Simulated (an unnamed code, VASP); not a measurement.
# AlP in two plane-wave programs

One calculation is typed for both programs; each brings its own data sets. How far apart do they land? The cell is taken from a series of runs on this material, whose earlier steps may have relaxed, scaled, displaced or heated it; both programs get it as it stands.

Main program and level: unnamed code; plane waves, with VASP 6.6.1 beside it; PBE.

### Step 1. The starting structure

The cell holds 2 atoms: 1 Al and 1 P. Its edges and angles: a = 3.900 Å, b = 3.929 Å, c = 24.400 Å, α = 90.0°, β = 90.0°, γ = 119.8°. Vacuum lies along c.

### Step 2. The unnamed code: zone-centre phonons, PBE, pair 1

The unnamed code runs on its PAW soft_1 files.

Second derivatives magnify differences that forces hide, and they need a tight electronic threshold.

Input file input.yaml:

```yaml
crystal:
  lattice:
    - [3.8998044724, 0.0, 0.0]
    - [-1.9499022362, 3.4114441847, 0.0]
    - [0.0, 0.0, 24.4]
  atoms:
    - { symbol: Al, position: [0.3339330301, 0.6678660603, 0.4098360656] }
    - { symbol: P, position: [0.6660669699, 0.3321339397, 0.4098360656] }
  periodic: [true, true, false]
kpoints:
  mp_grid: { grid: [9, 9, 1] }
hamiltonian:
  xc: pbe
  pseudopotentials: { kind: paw, paw: { folder: soft_1 } }
scf:
  occupations: { method: fixed }
output:
  eigenvalues: true
phonons:
  method: dfpt
```

Launch:

```bash
> dft run input.yaml --threads 4 --pin off --max-ram 16384MiB --backend cpu --events-out ev --progress --plain --runs-dir out
```

Numbers of over 12 decimals in the logs are rounded to 6 here.

The log of the run:

```text
Warning: crystal.symmetry: narrowed to the stabiliser of the run's FFT grids — unitary ops 4 → 2. A phonons.method: dfpt run fills in the rows of the dynamical matrix that it does not solve by its symmetry operations, which is exact only for operations that map its FFT grids onto themselves: filled in by any other, the frequencies could depend on the order in which like atoms are typed, or, by more than the grids' own error, on where the crystal sits among the grids' points. Excluded: 2 operations. The run can therefore solve more perturbations, solve them on more k-points, or both, and cost more. [rest of the remark cut]
Engine: dft, aarch64-unknown-linux-gnu
Pseudopotentials: kind: paw
Pseudopotential: Al, paw, valence charge 3, recommended cutoff 420 eV (normal), soft_1/Al.paw
Pseudopotential: P, paw, valence charge 5, recommended cutoff 420 eV (normal), soft_1/P.paw
Functional definition: PBE
  parameter kappa = 0.804
  parameter beta = 0.066725
  exchange = pbe_x(kappa = kappa, mu = beta*pi^2/3)
  correlation = pbe_c(beta = beta)
Crystal: 2 atoms, lattice volume = 324.617 Å³
Basis set: ecut = 420 eV, 6437 PW (Γ), exchange–correlation on 54×54×360 points (8 copies of the dense FFT grid, shifted against one another)
Bands: 8, of which v1, the nominal top of the filled ones, is band 4 counted from 1 (3 counted from 0)
Symmetry: 4 space group operations
k-points: 25 of 81 (irreducible under 2 space group operations, time reversal used)
Non-local potential: Al, projectors of the file, l = 0: 2, l = 1: 2, l = 2: 1
Non-local potential: P, projectors of the file, l = 0: 2, l = 1: 2, l = 2: 1
PAW form: soft (Blöchl's): semilocal exchange-correlation on the pseudo side does not see the compensation charge
PAW one-centre angular grid: Al, 110 points (default); XC on 64 Gauss nodes
PAW one-centre angular grid: P, 110 points (default); XC on 64 Gauss nodes
Initial density: superposition of atomic densities (neutral atoms: chi_scale 0, normalization atom)
Initial wavefunctions: pseudopotential atomic-orbital guess
Functional: x = pbe(κ = 0.804, μ = 0.219515), c = pbe(β = 0.066725)
SCF iter   1: F=—  HF=-1294.073591 eV  |F-HF|=—  |Δ(HF+E_count)|=         —  Δρ=1.93e-2  dr2=2.23e0  ethr=3.10e-3  ⟨swp⟩=7.7  Hψ=1877  notcnv=0  defer=45
preconditioner: auto → none  [insulator: Δε(μ)=2.780 eV  Ē_g=9.634 eV  n_scr=10 (ndim 8)  ℏωp=5.8 eV  f_vac=0.746  ε∞_Penn≈1.4]
SCF iter   2: F=—  HF=-1293.430070 eV  |F-HF|=—  |Δ(HF+E_count)|=   6.44e-1  Δρ=7.65e-3  dr2=1.49e-1  ethr=3.10e-3  ⟨swp⟩=4.5  Hψ=747  notcnv=0  defer=48
SCF iter   3: F=—  HF=-1293.398430 eV  |F-HF|=—  |Δ(HF+E_count)|=   3.16e-2  Δρ=3.30e-3  dr2=2.94e-2  ethr=1.86e-3  ⟨swp⟩=2.8  Hψ=338  notcnv=0  defer=50
SCF iter   4: F=—  HF=-1293.394667 eV  |F-HF|=—  |Δ(HF+E_count)|=   3.76e-3  Δρ=4.77e-4  dr2=5.58e-4  ethr=3.68e-4  ⟨swp⟩=2.9  Hψ=347  notcnv=0  defer=50
SCF iter   5: F=—  HF=-1293.394797 eV  |F-HF|=—  |Δ(HF+E_count)|=   1.30e-4  Δρ=5.89e-5  dr2=7.77e-6  ethr=6.97e-6  ⟨swp⟩=3.6  Hψ=440  notcnv=0  defer=50
SCF iter   6: F=—  HF=-1293.394804 eV  |F-HF|=—  |Δ(HF+E_count)|=   7.18e-6  Δρ=1.01e-5  dr2=6.29e-7  ethr=9.71e-8  ⟨swp⟩=3.0  Hψ=353  notcnv=0  defer=50
SCF iter   7: F=—  HF=-1293.394807 eV  |F-HF|=—  |Δ(HF+E_count)|=   3.12e-6  Δρ=3.91e-6  dr2=4.32e-8  ethr=7.86e-9  ⟨swp⟩=2.8  Hψ=346  notcnv=0  defer=50
SCF iter   8: F=—  HF=-1293.394807 eV  |F-HF|=—  |Δ(HF+E_count)|=   1.29e-8  Δρ=5.82e-7  dr2=8.62e-10  ethr=5.39e-10  ⟨swp⟩=2.7  Hψ=342  notcnv=0  defer=50
SCF iter   9: F=-1293.394807 eV  HF=-1293.394807 eV  |F-HF|=1.00e-11  |Δ(HF+E_count)|=  5.07e-11  Δρ=1.17e-7  dr2=5.57e-11  ethr=1.25e-12  ⟨swp⟩=21.6  Hψ=2818  notcnv=0
SCF 1 converged in 9 iterations: F = -1293.394807 eV  dr2 = 5.57e-11
  greatest PAW one-centre occupation: 0.770 electrons in one spin orbital (limit 2), on the P atom at site 1 (counted from 0), in its partial waves of l = 0
DFPT response loops at Γ: preconditioner auto → none (the input reference at scf.mixing.eps_inf says where Resta's filter doesn't serve); β = 0.50; Broyden in place of MSR1
SCF converged after 9 iterations
Free energy (F): -1293.394807 eV
Harris-Foulkes:  -1293.394807 eV  (|F-HF|=1.00e-11)
Internal energy: -1293.394807 eV  (E = F + TS)
E sigma→0 (E₀):  -1293.394807 eV
Fermi energy:    -5.353296 eV
--- Per-component energies (eV) ---
  E_band       = -76.384454
  E_kinetic    = 90.154452
  E_local      = -2427.361014  (includes V_loc(G=0)·N_el)
  E_nonlocal   = 42.827480
  E_hartree    = 1158.956395
  E_xc         = -109.529905
  E_vxc        = -88.593939  (∫ρ·V_xc dr)
  E_paw        = -1027.782829  (= ΣΔE_a)
  E_vpaw       = -11.324069  (= ΣTr[D̂ρ^β])
  E_aug_tail   = -0.000002  (compensation charges beyond the density's cutoff)
  E_ewald      = 979.340616
  E_smearing   = -0.000000  (= −TS)
  E_closure    = -0.000000  (closes the sum)
  Σ components = -1293.394807   (vs F -1293.394807, Δ=0.00e0)
--- Band table (eV; the first three rows and the last of 25) ---
  k-point 0: bands = ["-15.9788", "-7.2670", "-6.3323", "-6.2494", "-2.9262", "-0.9280", "-0.7935", "-0.7362"]
  k-point 1: bands = ["-15.8688", "-7.1458", "-7.0955", "-6.4010", "-2.3645", "-0.9835 (-0.9835°)", "-0.5932", "-0.3141"]
  k-point 2: bands = ["-15.5569", "-8.4664", "-6.7947", "-6.7291", "-2.2100", "-0.7663 (-0.7663°)", "-0.5163", "0.5315"]
  k-point 24: bands = ["-14.8654", "-9.8899", "-8.0453", "-5.9619", "-1.9414", "-0.7987", "-0.2184", "0.8988"]
  ° read free of the cell's end (the report's vacuum.weakly_bound_levels)
--- Phonons (Γ-DFPT): 6 representative perturbations + reference, on 25 of 81 k-points (Σ response iterations 19) ---
  ASR residual: 1.241e-4 → 0.000e0 eV/Å²; symmetrization residual: 2.544e-6 eV/Å²
  The last average, over the group as it would stand without the narrowing to the FFT grids, took up to 4.359e-7 eV/Å² of the zone centre's force constants
  ASR residual per site (eV/Å²): 6.51e-5 1.24e-4
  Γ frequencies (cm⁻¹): 0.00 0.00 0.00 33.98 534.83 535.13
  non-analytic LO–TO correction: not included (Born effective charges unavailable; polar crystals: no LO–TO splitting at Γ)
```

Elapsed: 8.9 s, on 4 threads of Arm Neoverse V2, shared host; peak memory 0.71 GiB.

The column dr2 measures how far the density is from self-consistency, as an energy; F and HF (Harris–Foulkes) agree once it is small.

### Step 3. VASP: zone-centre phonons, PBE, pair 1

The same cell, functional and mesh now go to VASP, with its own data sets.

Lines of VASP's logs that name or quote its potential files are left out.

Input file INCAR:

```
SYSTEM = AlP
PREC = Accurate
ENCUT = 500
EDIFF = 1E-08
NELM = 120
ISMEAR = 0
SIGMA = 0.01
LREAL = .FALSE.
ALGO = Normal
GGA = PE
NBANDS = 10
LORBIT = 11
LWAVE = .FALSE.
LCHARG = .FALSE.
ISIF = 2
IBRION = 8
LASPH = .TRUE.
GGA_COMPAT = .FALSE.
EFERMI = MIDGAP
NELMDL = -8
KPAR = 2
```

Input file POSCAR:

```
AlP
1.0
    3.8998044724      0.0000000000      0.0000000000
   -1.9499022362      3.4114441847      0.0000000000
    0.0000000000      0.0000000000     24.4000000000
Al P
1 1
Direct
    0.3339330301      0.6678660603      0.4098360656
    0.6660669698      0.3321339397      0.4098360656
```

Input file KPOINTS:

```
Automatic mesh
0
Gamma
9 9 1
0 0 0
```

The projector-augmented-wave data sets are Al and P (PBE family, release 64).

Launch:

```bash
> mpirun -np 2 vasp_std
```

The log of the run:

```text
[banner, memory and clock lines left out]
running    2 mpi-ranks, on    1 nodes
 distrk:  each k-point on    1 cores,    2 groups
 distr:  one band on    1 cores,    1 groups

 POSCAR found type information on POSCAR AlP
 POSCAR found :  2 types and       2 ions
 LDA part: xc-table for (Slater+PW92), standard interpolation
 POSCAR, INCAR and KPOINTS ok, starting setup
 FFT: planning ... GRIDC
 FFT: planning ... GRID_SOFT
 FFT: planning ... GRID
 WAVECAR not read
 entering main loop
       N       E                     dE             d eps       ncg     rms          rms(c)
DAV:   1     0.442002922897E+02    0.44200E+02   -0.21308E+03   500   0.472E+02
DAV:   2    -0.481812548246E+01   -0.49018E+02   -0.42520E+02   760   0.774E+01
DAV:   3    -0.990311586916E+01   -0.50850E+01   -0.50769E+01   676   0.330E+01
DAV:   4    -0.100114821905E+02   -0.10837E+00   -0.10834E+00   792   0.608E+00
DAV:   5    -0.100125200578E+02   -0.10379E-02   -0.10379E-02   766   0.517E-01
DAV:   6    -0.100125267636E+02   -0.67058E-05   -0.67056E-05   776   0.475E-02
DAV:   7    -0.100125269756E+02   -0.21197E-06   -0.21198E-06   786   0.648E-03
DAV:   8    -0.100125269772E+02   -0.16717E-08   -0.16839E-08   820   0.640E-04    0.468E+00
DAV:   9    -0.942655377470E+01    0.58597E+00   -0.14167E+00   634   0.429E+00    0.292E+00
DAV:  10    -0.933897792445E+01    0.87576E-01   -0.43841E-01   722   0.257E+00    0.150E+00
DAV:  11    -0.932853903792E+01    0.10439E-01   -0.50807E-02   790   0.102E+00    0.465E-01
DAV:  12    -0.932857272442E+01   -0.33686E-04   -0.33662E-03   698   0.272E-01    0.148E-01
DAV:  13    -0.932703220919E+01    0.15405E-02   -0.15636E-03   748   0.163E-01    0.512E-02
DAV:  14    -0.932708642780E+01   -0.54219E-04   -0.92566E-05   670   0.434E-02    0.280E-02
[...]
DAV:  21    -0.932853443283E+01   -0.27264E-04   -0.14721E-06   754   0.365E-03    0.635E-04
DAV:  22    -0.932854255308E+01   -0.81202E-05   -0.16350E-07   736   0.137E-03    0.372E-04
DAV:  23    -0.932854681927E+01   -0.42662E-05   -0.11581E-07   692   0.929E-04    0.323E-04
DAV:  24    -0.932854758790E+01   -0.76863E-06   -0.10121E-08   734   0.329E-04    0.936E-05
DAV:  25    -0.932854794424E+01   -0.35634E-06   -0.62658E-09   638   0.208E-04    0.639E-05
DAV:  26    -0.932854796393E+01   -0.19696E-07   -0.74281E-11   752   0.413E-05    0.229E-05
DAV:  27    -0.932854797438E+01   -0.10451E-07   -0.85759E-11   584   0.366E-05    0.119E-05
DAV:  28    -0.932854797465E+01   -0.26353E-09    0.57676E-11   740   0.742E-06
   1 F= -.93285480E+01 E0= -.93285480E+01  d E =0.000000E+00
 Linear response reoptimize wavefunctions to high precision
DAV:   1    -0.932854797476E+01   -0.11698E-09    0.53049E-11   608   0.598E-06
DAV:   2    -0.932854797478E+01   -0.18076E-10    0.57524E-11   742   0.119E-06
 Linear response DOF=           6
 Linear response progress:
  Degree of freedom:   1/  6
       N       E                     dE             d eps       ncg     rms          rms(c)
RMM:   1    -0.775366958793E-02   -0.77537E-02    0.86608E-03  1923   0.642E-01
RMM:   2    -0.695109963991E-02    0.80257E-03   -0.69353E-04  1383   0.161E-01    0.893E-02
RMM:   3    -0.683246061883E-02    0.11864E-03   -0.14284E-04  1305   0.589E-02    0.502E-02
RMM:   4    -0.683453961068E-02   -0.20790E-05   -0.11146E-04  1374   0.526E-02    0.100E-02
RMM:   5    -0.681383560805E-02    0.20704E-04   -0.10394E-05  1402   0.177E-02    0.181E-03
RMM:   6    -0.681081542763E-02    0.30202E-05   -0.34538E-07  1474   0.388E-03    0.110E-03
RMM:   7    -0.680642438116E-02    0.43910E-05   -0.89516E-08  1406   0.184E-03    0.193E-04
RMM:   8    -0.680619500883E-02    0.22937E-06   -0.40310E-09  1589   0.418E-04    0.101E-04
RMM:   9    -0.680600827974E-02    0.18673E-06   -0.10097E-08  1468   0.155E-04    0.426E-05
RMM:  10    -0.680597436471E-02    0.33915E-07   -0.79791E-09  1500   0.845E-05    0.954E-06
RMM:  11    -0.680591791978E-02    0.56445E-07   -0.52038E-09  1590   0.318E-05    0.428E-06
RMM:  12    -0.680592776073E-02   -0.98410E-08   -0.64050E-09  1695   0.144E-05    0.148E-06
 first order change of Fermi-energy   0.29515E-03
 force on displaced ion       1 direction 1 : -15.148   0.004   0.000
 Linear response progress:
  Degree of freedom:   2/  6
       N       E                     dE             d eps       ncg     rms          rms(c)
RMM:   1    -0.771468944505E-02   -0.77147E-02    0.10046E-02  1159   0.644E-01
RMM:   2    -0.701314133965E-02    0.70155E-03   -0.70168E-04   844   0.161E-01    0.902E-02
RMM:   3    -0.689458715431E-02    0.11855E-03   -0.14867E-04   789   0.594E-02    0.505E-02
RMM:   4    -0.689972816238E-02   -0.51410E-05   -0.11412E-04   850   0.527E-02    0.102E-02
RMM:   5    -0.687888490836E-02    0.20843E-04   -0.10608E-05   858   0.179E-02    0.174E-03
RMM:   6    -0.687619932238E-02    0.26856E-05   -0.34888E-07   895   0.384E-03    0.109E-03
RMM:   7    -0.687190966027E-02    0.42897E-05   -0.12001E-07   859   0.183E-03    0.187E-04
RMM:   8    -0.687169652378E-02    0.21314E-06   -0.65074E-09   961   0.413E-04    0.101E-04
RMM:   9    -0.687151069490E-02    0.18583E-06   -0.64376E-10   930   0.158E-04    0.433E-05
RMM:  10    -0.687147577724E-02    0.34918E-07   -0.29198E-10   930   0.849E-05    0.105E-05
RMM:  11    -0.687141476649E-02    0.61011E-07   -0.28394E-10   968   0.330E-05    0.484E-06
[...]
RMM:   1    -0.114346575803E-01   -0.11435E-01    0.88547E-03  1057   0.500E-01
RMM:   2    -0.115714153279E-01   -0.13676E-03   -0.37880E-04   867   0.120E-01    0.659E-02
RMM:   3    -0.114143988548E-01    0.15702E-03   -0.44284E-05   865   0.383E-02    0.369E-02
RMM:   4    -0.112278252701E-01    0.18657E-03   -0.32469E-05   945   0.329E-02    0.742E-03
RMM:   5    -0.111594610424E-01    0.68364E-04   -0.77224E-06   934   0.137E-02    0.280E-03
RMM:   6    -0.111541504680E-01    0.53106E-05   -0.88620E-07   976   0.379E-03    0.195E-03
RMM:   7    -0.111577028567E-01   -0.35524E-05   -0.80542E-07  1011   0.406E-03    0.833E-04
RMM:   8    -0.111581603860E-01   -0.45753E-06   -0.10960E-07   950   0.111E-03    0.609E-04
RMM:   9    -0.111645001311E-01   -0.63397E-05   -0.68523E-07  1042   0.204E-03    0.243E-04
RMM:  10    -0.111649564931E-01   -0.45636E-06   -0.68043E-08  1049   0.750E-04    0.124E-04
RMM:  11    -0.111647386438E-01    0.21785E-06   -0.11626E-07  1083   0.724E-04    0.815E-05
RMM:  12    -0.111650077043E-01   -0.26906E-06   -0.17829E-08  1066   0.305E-04    0.475E-05
RMM:  13    -0.111648893752E-01    0.11833E-06   -0.11677E-08  1087   0.232E-04    0.207E-05
RMM:  14    -0.111648431655E-01    0.46210E-07   -0.30698E-09  1074   0.114E-04    0.741E-06
RMM:  15    -0.111648518776E-01   -0.87122E-08   -0.20970E-09  1063   0.385E-05    0.614E-06
 first order change of Fermi-energy  -0.37371E-05
 force on displaced ion       1 direction 3 :   0.000   0.000  -0.026
 Linear response progress:
  Degree of freedom:   4/  6
       N       E                     dE             d eps       ncg     rms          rms(c)
RMM:   1    -0.500923597260E-01   -0.50092E-01    0.64732E-02  1821   0.149E+00
RMM:   2    -0.503428892831E-01   -0.25053E-03   -0.17792E-03  1371   0.275E-01    0.142E-01
RMM:   3    -0.505840821114E-01   -0.24119E-03   -0.46655E-04  1223   0.104E-01    0.690E-02
RMM:   4    -0.510858686388E-01   -0.50179E-03   -0.26836E-04  1289   0.698E-02    0.183E-02
RMM:   5    -0.511463727894E-01   -0.60504E-04   -0.14156E-05  1410   0.232E-02    0.904E-03
RMM:   6    -0.511327881582E-01    0.13585E-04   -0.53164E-07  1518   0.496E-03    0.720E-03
RMM:   7    -0.511372459592E-01   -0.44578E-05   -0.17472E-07  1389   0.254E-03    0.926E-04
RMM:   8    -0.511424086283E-01   -0.51627E-05   -0.43144E-08  1472   0.917E-04    0.302E-04
RMM:   9    -0.511429845742E-01   -0.57595E-06    0.16707E-08  1412   0.421E-04    0.145E-04
RMM:  10    -0.511432138121E-01   -0.22924E-06    0.11513E-07  1665   0.105E-04    0.263E-05
RMM:  11    -0.511432942691E-01   -0.80457E-07    0.47782E-08  1480   0.444E-05    0.142E-05
RMM:  12    -0.511432564583E-01    0.37811E-07    0.10557E-08  1718   0.267E-05    0.441E-06
RMM:  13    -0.511432569494E-01   -0.49111E-09   -0.18784E-08  1497   0.232E-05    0.136E-06
 first order change of Fermi-energy  -0.57854E-03
 force on displaced ion       2 direction 1 : -15.147   0.011   0.000
 Linear response progress:
  Degree of freedom:   5/  6
       N       E                     dE             d eps       ncg     rms          rms(c)
RMM:   1    -0.503589998115E-01   -0.50359E-01    0.64872E-02  1116   0.149E+00
RMM:   2    -0.505257457664E-01   -0.16675E-03   -0.18034E-03   828   0.278E-01    0.144E-01
RMM:   3    -0.507593266535E-01   -0.23358E-03   -0.50016E-04   758   0.106E-01    0.697E-02
RMM:   4    -0.512609586360E-01   -0.50163E-03   -0.27172E-04   798   0.702E-02    0.185E-02
RMM:   5    -0.513193215110E-01   -0.58363E-04   -0.14759E-05   862   0.239E-02    0.913E-03
RMM:   6    -0.513071033028E-01    0.12218E-04   -0.50831E-07   924   0.496E-03    0.746E-03
RMM:   7    -0.513100984637E-01   -0.29952E-05   -0.20349E-07   848   0.252E-03    0.934E-04
RMM:   8    -0.513161934689E-01   -0.60950E-05   -0.61999E-08   885   0.102E-03    0.372E-04
RMM:   9    -0.513169480658E-01   -0.75460E-06   -0.35947E-09   905   0.441E-04    0.158E-04
RMM:  10    -0.513172082780E-01   -0.26021E-06    0.10301E-09   999   0.107E-04    0.298E-05
RMM:  11    -0.513172981054E-01   -0.89827E-07    0.18301E-09   931   0.446E-05    0.151E-05
RMM:  12    -0.513172674363E-01    0.30669E-07   -0.34633E-08  1000   0.275E-05    0.829E-06
RMM:  13    -0.513172641758E-01    0.32605E-08   -0.39127E-08  1025   0.246E-05    0.140E-06
 first order change of Fermi-energy   0.40477E+00
 force on displaced ion       2 direction 2 :   0.000 -15.135   0.000
 Linear response progress:
  Degree of freedom:   6/  6
       N       E                     dE             d eps       ncg     rms          rms(c)
RMM:   1    -0.672973044194E-01   -0.67297E-01    0.53943E-02   948   0.140E+00
RMM:   2    -0.676775836705E-01   -0.38028E-03   -0.25036E-03   829   0.290E-01    0.538E-02
RMM:   3    -0.677484935951E-01   -0.70910E-04   -0.31324E-04   923   0.810E-02    0.361E-02
RMM:   5    -0.677891131626E-01    0.10896E-04   -0.52259E-06   916   0.122E-02    0.472E-03
RMM:   6    -0.677856937235E-01    0.34194E-05   -0.20815E-07   930   0.264E-03    0.220E-03
RMM:   7    -0.677852634022E-01    0.43032E-06   -0.29313E-07  1014   0.213E-03    0.728E-04
RMM:   8    -0.677834456475E-01    0.18178E-05   -0.47748E-08  1001   0.622E-04    0.346E-04
RMM:   9    -0.677761315222E-01    0.73141E-05   -0.31367E-07   997   0.162E-03    0.149E-04
RMM:  10    -0.677770194636E-01   -0.88794E-06   -0.31808E-08   973   0.418E-04    0.102E-04
RMM:  11    -0.677768089118E-01    0.21055E-06   -0.83675E-08  1024   0.586E-04    0.588E-05
RMM:  12    -0.677767328491E-01    0.76063E-07   -0.10635E-08  1053   0.207E-04    0.323E-05
RMM:  13    -0.677764804710E-01    0.25238E-06   -0.83678E-09  1066   0.163E-04    0.204E-05
RMM:  14    -0.677765769819E-01   -0.96511E-07   -0.31269E-09  1061   0.648E-05    0.596E-06
RMM:  15    -0.677765437483E-01    0.33234E-07    0.11674E-08  1053   0.381E-05    0.452E-06
RMM:  16    -0.677765509237E-01   -0.71754E-08    0.12434E-07  1026   0.245E-05    0.241E-06
RMM:  17    -0.677765449258E-01    0.59979E-08    0.14165E-07   979   0.180E-05    0.555E-07
RMM:  18    -0.677765443648E-01    0.56104E-09    0.10642E-07   859   0.172E-05    0.864E-07
RMM:  19    -0.677765428175E-01    0.15473E-08    0.13135E-07   968   0.181E-05    0.416E-07
RMM:  20    -0.677765431569E-01   -0.33940E-09    0.13271E-07   925   0.169E-05    0.853E-07
RMM:  21    -0.677765430102E-01    0.14669E-09    0.54563E-08   894   0.167E-05    0.495E-07
 first order change of Fermi-energy  -0.29411E-04
 force on displaced ion       2 direction 3 :  -0.000  -0.000  -0.031
 Linear response finished
```

(Part 1 of 2 ends here.)

[Lines on the potential files, build, host, timing and source positions are cut from VASP's logs without a mark.]

[Logs are printed without paths, hosts, clocks, repeated set-up lines and the standing remarks that a program may print on its own settings, such as how far it seeks lower states.]

[Hosts, paths, dates, database ids (printed as entryN), source tags and the programs' standing remarks are cut or masked in the printed files.]

[VASP runs that did not converge can be left out without a line of their own.]
